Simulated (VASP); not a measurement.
# MgS (I4/mmm) in VASP: single point with PBEsol

Aim: the single point of MgS with PBEsol.

Program: VASP 6.6.1. These are calculated values, not measurements. Logs are shortened: lines on timing, memory, paths and dates and some standing lists are left out, and cuts for length are marked.

### 1 The structure

Symmetry: I4/mmm, No. 139, tetragonal system. Conventional cell: a = 3.698 Å, b = 3.698 Å, c = 5.156 Å, α = 90.00°, β = 90.00°, γ = 90.00°. S (site symmetry 4/mmm) is surrounded by 6 Mg at 2.58 to 2.61 Å. Mg (site symmetry 4/mmm) is surrounded by 6 S at 2.58 to 2.61 Å.

The cell was built by a generator and needn't be a form met in nature.

### 2 Single point, PBEsol

Input file INCAR:

```
ALGO = Normal
EDIFF = 1E-6
ENCUT = 520
GGA = PS
ISIF = 2
ISMEAR = 0
LASPH = True
LCHARG = False
LREAL = False
LWAVE = False
NBANDS = 16
NELM = 60
PREC = Accurate
SIGMA = 0.01
```

Input file KPOINTS:

```
k-points
0
Gamma
  8 8 6
```

Input file POSCAR:

```
MgS
1.0
    3.6980000000      0.0000000000      0.0000000000
    0.0000000000      3.6980000000      0.0000000000
    0.0000000000      0.0000000000      5.1562072362
S Mg
2 2
Direct
    0.0000000000      0.0000000000      0.0000000000
    0.5000000000      0.5000000000      0.5000000000
    0.5000000000      0.5000000000      0.0000000000
    0.0000000000      0.0000000000      0.5000000000
```

Potentials or basis: VASP PAW PBE potentials, release 64 (S, Mg).

Launch:

```console
> cat potpaw_PBE.64/S/POTCAR potpaw_PBE.64/Mg/POTCAR > POTCAR
> mpirun -np 1 vasp_std > vasp.out
```

OUTCAR:

```text
EDIFF = 1E-6
   ENCUT = 520
   GGA = PS
   ISIF = 2
   ISMEAR = 0
   LASPH = True
   LREAL = False
   NELM = 60
   PREC = Accurate

 ion  position               nearest neighbor table
   1  0.000  0.000  0.000-   4 2.58   4 2.58   3 2.61   3 2.61   3 2.61   3 2.61
   2  0.500  0.500  0.500-   3 2.58   3 2.58   4 2.61   4 2.61   4 2.61   4 2.61
   3  0.500  0.500  0.000-   2 2.58   2 2.58   1 2.61   1 2.61   1 2.61   1 2.61
   4  0.000  0.000  0.500-   1 2.58   1 2.58   2 2.61   2 2.61   2 2.61   2 2.61

  LATTYP: Found a simple tetragonal cell.
 ALAT       =     3.6980000000
 C/A-ratio  =     1.3943232115

  Lattice vectors:

 A1 = (   3.6980000000,   0.0000000000,   0.0000000000)
 A2 = (   0.0000000000,   3.6980000000,   0.0000000000)
 A3 = (   0.0000000000,   0.0000000000,   5.1562072362)

Analysis of symmetry for initial positions (statically):
=====================================================================
 Subroutine PRICEL returns following result:

  LATTYP: Found a body centered tetragonal cell.
 ALAT       =     3.6980000000
 C/A-ratio  =     1.3943232115

  Lattice vectors:

 A1 = (  -1.8490000000,  -1.8490000000,  -2.5781036181)
 A2 = (   1.8490000000,   1.8490000000,  -2.5781036181)
 A3 = (   1.8490000000,  -1.8490000000,   2.5781036181)

   2 primitive cells build up your supercell.

 Routine SETGRP: Setting up the symmetry group for a
 simple tetragonal supercell.

 Subroutine GETGRP returns: Found 16 space group operations
 (whereof 16 operations were pure point group operations)
 out of a pool of 16 trial point group operations.

The static configuration has the point symmetry D_4h.

Analysis of symmetry for dynamics (positions and initial velocities):
=====================================================================
 Subroutine PRICEL returns following result:

  LATTYP: Found a body centered tetragonal cell.
 ALAT       =     3.6980000000
 C/A-ratio  =     1.3943232115

  Lattice vectors:

 A1 = (  -1.8490000000,  -1.8490000000,  -2.5781036181)
 A2 = (   1.8490000000,   1.8490000000,  -2.5781036181)
 A3 = (   1.8490000000,  -1.8490000000,   2.5781036181)

   2 primitive cells build up your supercell.

 Routine SETGRP: Setting up the symmetry group for a
 simple tetragonal supercell.

 Subroutine GETGRP returns: Found 16 space group operations
 (whereof 16 operations were pure point group operations)
 out of a pool of 16 trial point group operations.

The dynamic configuration has the point symmetry D_4h.

 Subroutine INISYM returns: Found 16 space group operations
 (whereof 16 operations are pure point group operations),
 and found     2 'primitive' translations

----------------------------------------------------------------------------------------

                                     Primitive cell

  volume of cell :      35.2561

  direct lattice vectors                    reciprocal lattice vectors
    -1.849000000 -1.849000000 -2.578103618    -0.000000000 -0.270416441 -0.193941002
     1.849000000  1.849000000 -2.578103618     0.270416441 -0.000000000 -0.193941002
     1.849000000 -1.849000000  2.578103618     0.270416441 -0.270416441  0.000000000

  length of vectors
     3.672086636  3.672086636  3.672086636     0.332773443  0.332773443  0.382426599

  position of ions in fractional coordinates (direct lattice)
     0.000000000  0.000000000  0.000000000
     0.500000000  0.500000000  0.000000000

  ion indices of the primitive-cell ions
   primitive index   ion index
                 1           1
                 2           4

----------------------------------------------------------------------------------------

 KPOINTS: k-points

Automatic generation of k-mesh.
 Grid dimensions read from file:
 generate k-points for:    8    8    6

 Generating k-lattice:

  Cartesian coordinates                     Fractional coordinates (reciprocal lattice)
     0.033802055  0.000000000  0.000000000     0.125000000  0.000000000  0.000000000
     0.000000000  0.033802055  0.000000000     0.000000000  0.125000000  0.000000000
     0.000000000  0.000000000  0.032323500     0.000000000  0.000000000  0.166666667

  Length of vectors
     0.033802055  0.033802055  0.032323500

  Shift w.r.t. Gamma in fractional coordinates (k-lattice)
     0.000000000  0.000000000  0.000000000

 Subroutine IBZKPT returns following result:
 ===========================================

 Found     60 irreducible k-points:

 Following reciprocal coordinates:
            Coordinates               Weight
  0.000000  0.000000  0.000000      1.000000
  0.125000  0.000000  0.000000      4.000000
  0.250000  0.000000  0.000000      4.000000
  0.375000  0.000000  0.000000      4.000000
  0.500000  0.000000  0.000000      2.000000
  0.125000  0.125000  0.000000      4.000000
[... 16 lines left out ...]
  0.375000  0.125000  0.166667     16.000000
  0.500000  0.125000  0.166667      8.000000
 [... further k-points ...]
   k-points           NKPTS =     60   k-points in BZ     NKDIM =     60   number of bands    NBANDS=     16
   number of dos      NEDOS =    301   number of ions     NIONS =      4
   total plane-waves  NPLWV =  31360
   dimension x,y,z NGX =    28 NGY =   28 NGZ =   40
   dimension x,y,z NGXF=    56 NGYF=   56 NGZF=   80
   ions per type =               2   2
   NGX,Y,Z   is equivalent  to a cutoff of  12.59, 12.59, 12.90 a.u.
   NGXF,Y,Z  is equivalent  to a cutoff of  25.18, 25.18, 25.79 a.u.
 SYSTEM =  unknown system
   PREC   = accura    normal or accurate (medium, high low for compatibility)
   ISTART =      0    job   : 0-new  1-cont  2-samecut
   ICHARG =      2    charge: 1-file 2-atom 10-const
   ISPIN  =      1    spin polarized calculation?
   LNONCOLLINEAR =      F non collinear calculations
   LSORBIT =      F    spin-orbit coupling
   LASPH  =      T    aspherical Exc in radial PAW
   ENCUT  =  520.0 eV  38.22 Ry    6.18 a.u.   6.88  6.88  9.59*2*pi/ulx,y,z
   NELM   =     60;   NELMIN=  2; NELMDL= -5     # of ELM steps
   EDIFF  = 0.1E-05   stopping-criterion for ELM
   LREAL  =      F    real-space projection
   EDIFFG = 0.1E-04   stopping-criterion for IOM
   NSW    =      0    number of steps for IOM
   IBRION =     -1    ionic relax: 0-MD 1-quasi-New 2-CG
   NFREE  =      0    steps in history (QN), initial steepest desc. (CG)
   ISIF   =      2    stress and relaxation
   ISYM   =      2    0-nonsym 1-usesym 2-fastsym
   POTIM  = 0.5000    time-step for ionic-motion
   TEBEG  =    0.0;   TEEND  =   0.0 temperature during run
   PSTRESS=    0.0 pullay stress
   NELECT =      16.0000    total number of electrons
   NUPDOWN=      -1.0000    fix difference up-down
   EMIN   =  10.00;   EMAX   =-10.00  energy-range for DOS
   EFERMI =   0.00;   METHOD = LEGACY
   ISMEAR =     0;   SIGMA  =   0.01  broadening in eV -4-tet -1-fermi 0-gaus
   EFERMI_NEDOS =   21; number of points for ismear=-14 and -15
   IALGO  =     38    algorithm
   IMIX   =      4    mixing-type and parameters
     AMIX     =   0.40;   BMIX     =  1.00
     AMIX_MAG =   1.60;   BMIX_MAG =  1.00
  volume/ion in A,a.u.               =      17.63       118.96
  Fermi-wavevector in a.u.,A,eV,Ry     =   0.998528  1.886944 13.565791  0.997057
  Thomas-Fermi vector in A             =   2.130757
   LORBIT       =      0    0 simple, 1 ext, 2 COOP (PROOUT), +10 PAW based schemes
   GGA     = PS    functional components
   LHFCALC =     F    Hartree Fock is set to
   AEXX    =    0.0000 exact exchange contribution
   IVDW    =     0    specifies the selected vdW correction
   LEPSILON=     F    determine dielectric tensor
   LRPA    =     F    only Hartree local field effects (RPA)
 non-spin polarized calculation
 Gauss-broadening in eV      SIGMA  =   0.01
  energy-cutoff  :      520.00
  volume of cell :       70.51
 maximum number of plane-waves:      1920
 NGX is ok and might be reduce to    28
   NGX = 13   NGY = 13   NGZ = 19

 number of electron      16.0000004 magnetization

 Free energy of the ion-electron system (eV)
  ---------------------------------------------------
  ext. energy  EPLUGINS =         0.00000000
  ---------------------------------------------------
  free energy    TOTEN  =       -18.14345072 eV

  energy without entropy =      -18.14345072  energy(sigma->0) =      -18.14345072

 E-fermi :   3.7511     XC(G=0):  -9.8320

 val. band max:        3.6861975111   @ k =   0.0000   0.0000   0.0000
 cond. band min:       6.3211776829   @ k =   0.0000   0.0000   0.0000
 fundamental gap:      2.6349801718
 Fermi energy:         3.7510799952

 k-point     1 :       0.0000    0.0000    0.0000
  band No.  band energies     occupation
      1      -9.0122      2.00000
      2      -7.2764      2.00000
      3      -0.5783      2.00000
      4       1.9173      2.00000
      5       1.9173      2.00000
      6       3.6226      2.00000
[... 8 lines left out ...]
     15      13.8769      0.00000
     16      14.0729      0.00000

 k-point     2 :       0.1250    0.0000    0.0000
  band No.  band energies     occupation
      1      -8.9109      2.00000
      2      -7.2707      2.00000
      3      -0.4525      2.00000
      4       1.3626      2.00000
      5       2.0024      2.00000
      6       2.9827      2.00000
[... 8 lines left out ...]
     15      13.0551      0.00000
     16      13.7990      0.00000

 k-point     3 :       0.2500    0.0000    0.0000
  band No.  band energies     occupation
      1      -8.6243      2.00000
      2      -7.2943      2.00000
      3      -0.0819      2.00000
      4       0.4470      2.00000
      5       1.7340      2.00000
      6       2.2449      2.00000
[... 8 lines left out ...]
     15      12.1222      0.00000
     16      13.3047      0.00000
[... 362 lines left out ...]
 k-point    23 :       0.3750    0.1250    0.1667
  band No.  band energies     occupation
      1      -8.0744      2.00000
      2      -7.4425      2.00000
      3      -0.4787      2.00000
      4       0.1933      2.00000
      5       1.1485      2.00000
      6       2.3275      2.00000
[... 8 lines left out ...]
     15      12.3084      0.00000
     16      12.5820      0.00000

 k-point    24 :       0.5000    0.1250    0.1667
  band No.  band energies     occupation
      1      -7.6939      2.00000
      2      -7.6939      2.00000
      3      -0.4041      2.00000
      4      -0.4041      2.00000
      5       1.7797      2.00000
      6       1.7797      2.00000
[... 8 lines left out ...]
     15      12.4325      0.00000
     16      12.4325      0.00000

 [... further k-points ...]
[... 5 lines left out ...]
  --------------------------------------------------------------------------------------
  -------------------------------------------------------------------------------------
  Total       -0.7398755     -0.7398755     -0.0828218      0.0000000     -0.0000000     -0.0000000
  in kB      -16.8114456    -16.8114456     -1.8818760      0.0000000     -0.0000000     -0.0000000
  external PRESSURE =     -11.8349224 kB  Pullay stress =       0.0000000 kB

 VOLUME and BASIS-vectors are now :
 -----------------------------------------------------------------------------
  energy-cutoff  :      520.00
  volume of cell :       70.51
      direct lattice vectors                 reciprocal lattice vectors
     3.698000000  0.000000000  0.000000000     0.270416441  0.000000000  0.000000000
     0.000000000  3.698000000  0.000000000     0.000000000  0.270416441  0.000000000
     0.000000000  0.000000000  5.156207236     0.000000000  0.000000000  0.193941002

 POSITION                                       TOTAL-FORCE (eV/Angst)
 -----------------------------------------------------------------------------------
      0.00000      0.00000      0.00000        -0.000000     -0.000000     -0.000000
      1.84900      1.84900      2.57810         0.000000      0.000000      0.000000
      1.84900      1.84900      0.00000        -0.000000     -0.000000     -0.000000
      0.00000      0.00000      2.57810        -0.000000     -0.000000     -0.000000
 -----------------------------------------------------------------------------------
    total drift:                               -0.000000      0.000000      0.000000

  FREE ENERGIE OF THE ION-ELECTRON SYSTEM (eV)
  ---------------------------------------------------
  free  energy   TOTEN  =       -18.1434507219 eV

  energy  without entropy=      -18.1434507219  energy(sigma->0) =      -18.14345072
```

Run time: 19 s. Hardware: 1 thread of Intel Xeon 6975P-C (Granite Rapids), shared host; peak memory 0.21 GiB.

What came out:

```
Free energy            : -18.1435 eV
Pressure               : -1.2 GPa
Band gap on the k mesh : 2.64 eV
```

Stress tensor (GPa, compression positive):
```
-1.68  0.00  0.00
 0.00 -1.68  0.00
 0.00  0.00 -0.19
```

Caveat: the PAW data sets were made with another functional, which shifts forces and pressure a little. A k mesh can miss the band edges.
